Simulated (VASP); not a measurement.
```xyz
3
Lattice="0.0000 3.4474 3.5012 3.4735 0.0000 3.5012 3.4735 3.4474 0.0000" Properties=species:S:1:pos:R:3 pbc="T T T"
Sr     0.0000     0.0000     0.0000
Cl     1.7367     1.7237     1.7506
Cl     5.2683     5.1711     5.2517
```

The base run (VASP): PBE GGA, plane waves, VASP's PBE PAW potentials (set 64). Settings: 400 eV cut-off, 5×5×5 Γ-centred mesh, Gaussian smearing of 0.050 eV, potentials Sr_sv Cl.

Pressures at a finite cut-off, here 400 eV, hold a Pulay part, which this task's highest cut-off puts under 0.2 GPa.

```json
[
 {"setting": "base run", "electronic steps": "14", "pressure (GPa)": "1.58"},
 {"setting": "ENCUT = 520", "electronic steps": "14", "pressure (GPa)": "1.60"},
 {"setting": "ENCUT = 800", "electronic steps": "14", "pressure (GPa)": "1.64"},
 {"setting": "ENCUT = 800, POTCAR Sr_sv Cl_h (PBE.64 set)", "electronic steps": "14", "pressure (GPa)": "[?]"}
]
```

Question: One entry is withheld; supply it.

Answer: 
- ENCUT = 800, POTCAR Sr_sv Cl_h (PBE.64 set), pressure (GPa): 1.62

The compound is SrCl2 in the fluorite structure. The cell was not relaxed at this level, it is distorted from the ideal structure.
